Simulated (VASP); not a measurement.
## Rb: surface energy and work function by face

Which face of Rb is cheapest, and which holds its electrons hardest?

Main program and level: VASP 6.6.1; r2SCAN; plane waves and PAW (Rb_pv).

## 1. Starting point

Symmetry: Im-3m, No. 229, cubic system. Conventional cell: a = 5.590 Å, b = 5.590 Å, c = 5.590 Å, α = 90.00°, β = 90.00°, γ = 90.00°. Nearest to Rb lie 8 Rb at 4.84 Å.

## 2. The bulk reference, job relaxation, k-mesh 10×10×10

The bulk crystal is relaxed first, so that the slabs are cut at this functional's lattice.

Input file INCAR:

```
SYSTEM = Rb
PREC = Accurate
ENCUT = 420
EDIFF = 1E-06
NELM = 120
ISMEAR = 1
SIGMA = 0.15
LREAL = .FALSE.
ALGO = Normal
METAGGA = R2SCAN
LASPH = .TRUE.
NBANDS = 9
LORBIT = 11
LWAVE = .FALSE.
LCHARG = .FALSE.
KPAR = 4
IBRION = 2
NSW = 30
ISIF = 3
EDIFFG = -0.01
POTIM = 0.4
```

Input file POSCAR:

```
Rb
1.0
   -2.7950000000      2.7950000000      2.7950000000
    2.7950000000     -2.7950000000      2.7950000000
    2.7950000000      2.7950000000     -2.7950000000
Rb
1
Direct
    0.0000000000      0.0000000000      0.0000000000
```

Input file KPOINTS:

```
Automatic mesh
0
Gamma
10 10 10
0 0 0
```

PAW data sets: Rb_pv (PBE family, release 64).

On the command line:

```
$ mpirun -np 4 vasp_std
```

The program printed:

```text
[banner, memory and clock lines left out]
running    4 mpi-ranks, on    1 nodes
 distrk:  each k-point on    1 cores,    4 groups
 distr:  one band on    1 cores,    1 groups

 POSCAR found type information on POSCAR Rb
 POSCAR found :  1 types and       1 ions
|                                                                             |
|               ----> ADVICE to this user running VASP <----                  |
|                                                                             |
|     You enforced a specific xc type in the INCAR file but a different       |
|     [... a line on the potential file left out ...]
|     I HOPE YOU KNOW WHAT YOU ARE DOING!                                     |
|                                                                             |

 LDA part: xc-table for (None), standard interpolation
 POSCAR, INCAR and KPOINTS ok, starting setup
 FFT: planning ... GRIDC
 FFT: planning ... GRID_SOFT
 FFT: planning ... GRID
 WAVECAR not read
 entering main loop
       N       E                     dE             d eps       ncg     rms          rms(c)
DAV:   1    -0.385046975436E+01   -0.38505E+01   -0.23895E+03   846   0.449E+02
DAV:   2    -0.145908704852E+02   -0.10740E+02   -0.10703E+02  1198   0.729E+01
DAV:   3    -0.146386386413E+02   -0.47768E-01   -0.47720E-01  1175   0.460E+00
DAV:   4    -0.146387463323E+02   -0.10769E-03   -0.10768E-03  1056   0.195E-01
DAV:   5    -0.146387467836E+02   -0.45128E-06   -0.45131E-06  1148   0.113E-02    0.135E+00
DAV:   6    -0.138791185479E+02    0.75963E+00   -0.41826E-01   850   0.402E+00    0.134E+00
DAV:   7    -0.138832902871E+02   -0.41717E-02   -0.59860E-03  1004   0.580E-01    0.102E+00
DAV:   8    -0.138882091229E+02   -0.49188E-02   -0.67265E-03   869   0.731E-01    0.189E-01
DAV:   9    -0.138881046945E+02    0.10443E-03   -0.71902E-05  1145   0.671E-02    0.681E-02
DAV:  10    -0.138880365272E+02    0.68167E-04   -0.21695E-04   858   0.111E-01    0.145E-02
DAV:  11    -0.138880532423E+02   -0.16715E-04   -0.43459E-06  1232   0.184E-02    0.426E-03
DAV:  12    -0.138880620920E+02   -0.88497E-05   -0.13581E-06  1149   0.772E-03    0.358E-03
DAV:  13    -0.138880584563E+02    0.36357E-05   -0.49361E-08   447   0.168E-03    0.121E-03
DAV:  14    -0.138880548306E+02    0.36257E-05   -0.50697E-08   441   0.163E-03    0.441E-05
DAV:  15    -0.138880546643E+02    0.16626E-06   -0.58869E-09   438   0.414E-04
   1 F= -.13888055E+02 E0= -.13887582E+02  d E =-.138881E+02
 curvature:   0.00 expect dE= 0.000E+00 dE for cont linesearch  0.000E+00
 trial: gam= 0.00000 g(F)=  0.381E-64 g(S)=  0.227E-02 ort = 0.000E+00 (trialstep = 0.100E+01)
 search vector abs. value=  0.227E-02
 bond charge predicted
       N       E                     dE             d eps       ncg     rms          rms(c)
DAV:   1    -0.138966610756E+02   -0.86062E-02   -0.15958E-01   852   0.256E+00    0.356E-01
DAV:   2    -0.138921070855E+02    0.45540E-02   -0.51561E-03   851   0.518E-01    0.167E-01
DAV:   3    -0.138902561216E+02    0.18510E-02   -0.42489E-03   909   0.429E-01    0.102E-01
DAV:   4    -0.138900906857E+02    0.16544E-03   -0.20461E-04  1259   0.784E-02    0.101E-02
DAV:   5    -0.138901219835E+02   -0.31298E-04   -0.11654E-06   997   0.932E-03    0.460E-03
DAV:   6    -0.138901651984E+02   -0.43215E-04   -0.99272E-06  1216   0.895E-03    0.103E-03
DAV:   7    -0.138901736080E+02   -0.84096E-05   -0.17431E-07   647   0.237E-03    0.111E-03
DAV:   8    -0.138901769115E+02   -0.33035E-05   -0.11370E-07   587   0.117E-03    0.154E-04
DAV:   9    -0.138901765983E+02    0.31318E-06   -0.25696E-08   429   0.492E-04
   2 F= -.13890177E+02 E0= -.13889709E+02  d E =-.212193E-02
[...]
3 F= -.13893842E+02 E0= -.13893388E+02  d E =-.578741E-02
 curvature:  -2.33 expect dE=-0.264E-03 dE for cont linesearch -0.264E-03
 ZBRENT: extrapolating
 opt :   5.1660  next Energy=   -13.894138 (dE=-0.608E-02)
 bond charge predicted
       N       E                     dE             d eps       ncg     rms          rms(c)
DAV:   1    -0.139026732712E+02   -0.88320E-02   -0.20822E-01   851   0.292E+00    0.406E-01
DAV:   2    -0.138967645732E+02    0.59087E-02   -0.66466E-03   851   0.581E-01    0.191E-01
DAV:   3    -0.138943507577E+02    0.24138E-02   -0.54269E-03   876   0.485E-01    0.115E-01
DAV:   4    -0.138941367631E+02    0.21399E-03   -0.26305E-04  1258   0.907E-02    0.101E-02
DAV:   5    -0.138941690685E+02   -0.32305E-04   -0.18478E-06  1050   0.107E-02    0.476E-03
DAV:   6    -0.138942116774E+02   -0.42609E-04   -0.13120E-05  1243   0.957E-03    0.126E-03
DAV:   7    -0.138942239850E+02   -0.12308E-04   -0.59512E-07   878   0.315E-03    0.131E-03
DAV:   8    -0.138942270346E+02   -0.30496E-05   -0.98649E-08   501   0.134E-03    0.223E-04
DAV:   9    -0.138942259406E+02    0.10940E-05   -0.18057E-08   426   0.489E-04    0.931E-05
DAV:  10    -0.138942263297E+02   -0.38910E-06   -0.10475E-08   426   0.271E-04
   4 F= -.13894226E+02 E0= -.13893776E+02  d E =-.617167E-02
 curvature:  -2.61 expect dE=-0.413E-06 dE for cont linesearch -0.413E-06
 trial: gam=-0.00828 g(F)=  0.321E-60 g(S)=  0.158E-06 ort = 0.190E-04 (trialstep = 0.183E+01)
 search vector abs. value=  0.111E-09
 reached required accuracy - stopping structural energy minimisation
```

Elapsed: 59 s, on 4 MPI ranks of Intel Xeon 6975P-C (Granite Rapids), shared host; peak memory 0.79 GiB.

Lines that name or quote the potential files are left out of all logs, and their timing lines are given in words.

OUTCAR, selected parts (step 2):

```text
ion  position               nearest neighbor table
   1  0.000  0.000  0.000-

  LATTYP: Found a body centered cubic cell.
 ALAT       =     5.5900000000

 Subroutine GETGRP returns: Found 48 space group operations
 (whereof 48 operations were pure point group operations)

The static configuration has the point symmetry O_h .

 Found     47 irreducible k-points:

   k-points           NKPTS =     47   k-points in BZ     NKDIM =     47   number of bands    NBANDS=      9

   dimension x,y,z NGX =    32 NGY =   32 NGZ =   32
   dimension x,y,z NGXF=    64 NGYF=   64 NGZF=   64

   ENCUT  =  420.0 eV  30.87 Ry    5.56 a.u.   8.09  8.09  8.09*2*pi/ulx,y,z

   NELECT =       7.0000    total number of electrons

 k-points in reciprocal lattice and weights: Automatic mesh
   0.00000000  0.00000000  0.00000000       0.001
   0.10000000  0.00000000  0.00000000       0.012
   0.20000000  0.00000000  0.00000000       0.012
   0.30000000  0.00000000  0.00000000       0.012
   0.40000000  0.00000000  0.00000000       0.012
   0.50000000  0.00000000  0.00000000       0.006
   0.10000000  0.10000000  0.00000000       0.024
   0.20000000  0.10000000  0.00000000       0.048
   0.30000000  0.10000000  0.00000000       0.048
[...]
0.50000000  0.50000000  0.40000000       0.012
   0.50000000  0.50000000  0.50000000       0.001

 average (electrostatic) potential at core
       1 -20.9947

 E-fermi :  -1.0731

 k-point     1 :       0.0000    0.0000    0.0000
  band No.  band energies     occupation
      1     -14.6760      2.00000
      2     -14.6760      2.00000
      3     -14.6760      2.00000
      4      -3.1212      2.00000
      5       3.0120      0.00000
      6       3.0120      0.00000
      7       3.0121      0.00000
      8       3.9806      0.00000
      9       3.9806      0.00000

 k-point     2 :       0.1000    0.0000    0.0000
  band No.  band energies     occupation
      1     -14.6843      2.00000
      2     -14.6787      2.00000
      3     -14.6760      2.00000
      4      -3.0000      2.00000
      5       2.7739      0.00000
      6       2.8231      0.00000
      7       3.1227      0.00000
      8       3.7314      0.00000
      9       3.9158      0.00000

 k-point     3 :       0.2000    0.0000    0.0000
  band No.  band energies     occupation
      1     -14.7059      2.00000
      2     -14.6857      2.00000
      3     -14.6760      2.00000
      4      -2.6463      2.00000
      5       2.0210      0.00000
      6       2.4444      0.00000
      7       3.4499      0.00000
      8       3.7310      0.00000
      9       3.8333      0.00000

  Total        0.0011692      0.0011692      0.0011692      0.0000000     -0.0000000      0.0000000
  in kB        0.0197483      0.0197483      0.0197483      0.0000000     -0.0000000      0.0000000
  external PRESSURE =       0.0197483 kB  Pullay stress =       0.0000000 kB

  energy-cutoff  :      420.00
  volume of cell :       94.86
      direct lattice vectors                 reciprocal lattice vectors
    -2.873045695  2.873045695  2.873045695     0.000000000  0.174031343  0.174031343
     2.873045695 -2.873045695  2.873045695     0.174031343  0.000000000  0.174031343
     2.873045695  2.873045695 -2.873045695     0.174031343  0.174031343  0.000000000

 POSITION                                       TOTAL-FORCE (eV/Angst)
 -----------------------------------------------------------------------------------
      0.00000      5.74609      0.00000        -0.000000      0.000000     -0.000000
 -----------------------------------------------------------------------------------
    total drift:                               -0.000000     -0.000000      0.000000

  FREE ENERGIE OF THE ION-ELECTRON SYSTEM (eV)
  ---------------------------------------------------
  free  energy   TOTEN  =       -13.8942263297 eV

  energy  without entropy=      -13.8928749644  energy(sigma->0) =      -13.89377587

 reached required accuracy - stopping structural energy minimisation

 total charge
# of ion       s       p       d       tot
------------------------------------------
    1        0.114   5.946   0.010   6.070

[... 3 further parts left out ...]
```

This run has no spin polarisation. Its electron count is odd, so without a moment it is a metal by construction. The k-mesh is coarse for a metal. The PAW data sets were made with PBE, which is usual practice but a small mismatch for other functionals. After so large a change of volume the plane waves of the start cell no longer fit, so the final stress carries a basis-set error. The run keeps the 48 symmetry operations of its start, so it cannot find a distortion of lower symmetry.

Relaxation path:

| step | energy less that of the first step (eV) | largest force (eV/Å) | pressure (GPa) | volume (Å³) |
| --- | --- | --- | --- | --- |
| 1 | 0.0000 | 0.0000 | 0.26 | 87.34 |
| 2 | -0.0021 | 0.0000 | 0.20 | 88.76 |
| 3 | -0.0058 | 0.0000 | 0.05 | 93.13 |
| 4 | -0.0062 | 0.0000 | 0.00 | 94.86 |

| conventional cell, symmetrised | before | after | change |
| --- | --- | --- | --- |
| a (Å) | 5.590 | 5.746 | +2.8 % |
| b (Å) | 5.590 | 5.746 | +2.8 % |
| c (Å) | 5.590 | 5.746 | +2.8 % |
| volume (Å³/atom) | 87.34 | 94.86 | +8.6 % |

The relaxed structure:

```
Rb
1.0
    -2.87305    2.87305    2.87305
     2.87305   -2.87305    2.87305
     2.87305    2.87305   -2.87305
Rb
1
Direct
  0.00000 0.00000 0.00000
```

This step gave:

- electronic steps: 44
- electrons: 7
- free energy (TOTEN): -13.89 eV
- energy at zero smearing: -13.89 eV
- Fermi energy: -1.073 eV
- metallic: yes

The run ended after 4 ionic steps, 0.006 eV below its first step, once forces and stress met EDIFFG = -0.01.

Energy at zero smearing: -13.89378 eV.

## 3. The bulk reference, job self-consistent run, k-mesh 12×12×12

Input file INCAR:

```
SYSTEM = Rb
PREC = Normal
ENCUT = 320
EDIFF = 1E-06
NELM = 120
ISMEAR = 1
SIGMA = 0.15
LREAL = .FALSE.
ALGO = Normal
METAGGA = R2SCAN
LASPH = .TRUE.
NBANDS = 9
LORBIT = 11
LWAVE = .FALSE.
LCHARG = .FALSE.
KPAR = 4
```

Input file POSCAR:

```
Rb
1.0
   -2.8730456947      2.8730456947      2.8730456947
    2.8730456947     -2.8730456947      2.8730456947
    2.8730456947      2.8730456947     -2.8730456947
Rb
1
Direct
    0.0000000000      0.0000000000      0.0000000000
```

Input file KPOINTS:

```
Automatic mesh
0
Gamma
12 12 12
0 0 0
```

On the command line:

```
$ mpirun -np 4 vasp_std
```

The program printed:

```text
[banner, memory and clock lines left out]
running    4 mpi-ranks, on    1 nodes
 distrk:  each k-point on    1 cores,    4 groups
 distr:  one band on    1 cores,    1 groups

 POSCAR found type information on POSCAR Rb
 POSCAR found :  1 types and       1 ions
 [... a notice as in an earlier step ...]

 LDA part: xc-table for (None), standard interpolation
 POSCAR, INCAR and KPOINTS ok, starting setup
 FFT: planning ... GRIDC
 FFT: planning ... GRID_SOFT
 FFT: planning ... GRID
 WAVECAR not read
 entering main loop
       N       E                     dE             d eps       ncg     rms          rms(c)
DAV:   1    -0.481930021421E+01   -0.48193E+01   -0.21937E+03  1304   0.360E+02
DAV:   2    -0.145922024709E+02   -0.97729E+01   -0.97378E+01  1825   0.653E+01
DAV:   3    -0.146364290568E+02   -0.44227E-01   -0.44192E-01  1769   0.433E+00
DAV:   4    -0.146365567153E+02   -0.12766E-03   -0.12763E-03  1718   0.199E-01
DAV:   5    -0.146365572523E+02   -0.53701E-06   -0.53693E-06  1760   0.100E-02    0.116E+00
DAV:   6    -0.138850754244E+02    0.75148E+00   -0.42321E-01  1298   0.392E+00    0.123E+00
DAV:   7    -0.138887748391E+02   -0.36994E-02   -0.67976E-03  1498   0.526E-01    0.986E-01
DAV:   8    -0.138946927000E+02   -0.59179E-02   -0.83691E-03  1346   0.665E-01    0.245E-01
DAV:   9    -0.138945342502E+02    0.15845E-03   -0.12985E-04  1418   0.680E-02    0.105E-01
DAV:  10    -0.138944774199E+02    0.56830E-04   -0.34673E-04  1304   0.121E-01    0.348E-02
DAV:  11    -0.138945085918E+02   -0.31172E-04   -0.78848E-06  1726   0.194E-02    0.598E-03
DAV:  12    -0.138945198646E+02   -0.11273E-04   -0.24053E-06  1931   0.913E-03    0.351E-03
DAV:  13    -0.138945154780E+02    0.43867E-05   -0.64383E-08   681   0.181E-03    0.154E-03
DAV:  14    -0.138945099926E+02    0.54853E-05   -0.14539E-07   826   0.223E-03    0.282E-04
DAV:  15    -0.138945101863E+02   -0.19365E-06   -0.13568E-08   662   0.502E-04
   1 F= -.13894510E+02 E0= -.13894154E+02  d E =-.106886E-02
```

Elapsed: 15 s, on 4 MPI ranks; peak memory 0.58 GiB; 55 s of CPU time.

From OUTCAR (step 3):

```text
  LATTYP: Found a body centered cubic cell.
 ALAT       =     5.7460913894

The static configuration has the point symmetry O_h .

 Found     72 irreducible k-points:

   k-points           NKPTS =     72   k-points in BZ     NKDIM =     72   number of bands    NBANDS=      9

   dimension x,y,z NGX =    24 NGY =   24 NGZ =   24
   dimension x,y,z NGXF=    48 NGYF=   48 NGZF=   48

   ENCUT  =  320.0 eV  23.52 Ry    4.85 a.u.   7.26  7.26  7.26*2*pi/ulx,y,z

   NELECT =       7.0000    total number of electrons

 E-fermi :  -1.0824

 k-point     1 :       0.0000    0.0000    0.0000
  band No.  band energies     occupation
      1     -14.6761      2.00000
      2     -14.6761      2.00000
      3     -14.6760      2.00000
      4      -3.1188      2.00000
      5       3.0104      0.00000
      6       3.0105      0.00000
      7       3.0105      0.00000
      8       3.9779      0.00000
      9       3.9779      0.00000

 k-point     2 :       0.0833    0.0000    0.0000
  band No.  band energies     occupation
      1     -14.6819      2.00000
      2     -14.6780      2.00000
      3     -14.6762      2.00000
      4      -3.0345      2.00000
      5       2.8539      0.00000
      6       2.8745      0.00000
      7       3.0874      0.00000
      8       3.7692      0.00000
      9       3.9300      0.00000

  Total        0.0044626      0.0044626      0.0044626      0.0000000      0.0000000     -0.0000000
  in kB        0.0753713      0.0753713      0.0753713      0.0000000      0.0000000     -0.0000000
  external PRESSURE =       0.0753713 kB  Pullay stress =       0.0000000 kB

  energy-cutoff  :      320.00
  volume of cell :       94.86
      direct lattice vectors                 reciprocal lattice vectors
    -2.873045695  2.873045695  2.873045695     0.000000000  0.174031343  0.174031343
     2.873045695 -2.873045695  2.873045695     0.174031343  0.000000000  0.174031343
     2.873045695  2.873045695 -2.873045695     0.174031343  0.174031343  0.000000000

 POSITION                                       TOTAL-FORCE (eV/Angst)
 -----------------------------------------------------------------------------------
      0.00000      0.00000      0.00000        -0.000000      0.000000     -0.000000
 -----------------------------------------------------------------------------------
    total drift:                               -0.000000      0.000000      0.000000

  FREE ENERGIE OF THE ION-ELECTRON SYSTEM (eV)
  ---------------------------------------------------
  free  energy   TOTEN  =       -13.8945101863 eV

  energy  without entropy=      -13.8934413246  energy(sigma->0) =      -13.89415390

 total charge
# of ion       s       p       d       tot
------------------------------------------
    1        0.114   5.945   0.010   6.070

[... 2 parts as in an earlier step ...]

[... 6 further parts left out ...]
```

This step gave:

* electronic steps: 15
* Fermi energy: -1.082 eV

Energy at zero smearing: -13.89415 eV.

The run ends at a pressure of 0.01 GPa.

(Part 1 of 4 ends here.)

[Lines on the potential files, build, host, timing and source positions are cut from VASP's logs without a mark.]

[Logs are printed without paths, hosts, clocks, repeated set-up lines and the standing remarks that a program may print on its own settings, such as how far it seeks lower states.]

[Hosts, paths, dates, database ids (printed as entryN), source tags and the programs' standing remarks are cut or masked in the printed files.]

[Runs that stopped without an error message from VASP are left out.]

[In band tables of VASP the shares of atoms and orbitals are scaled to a sum of 1 inside the atoms' spheres.]
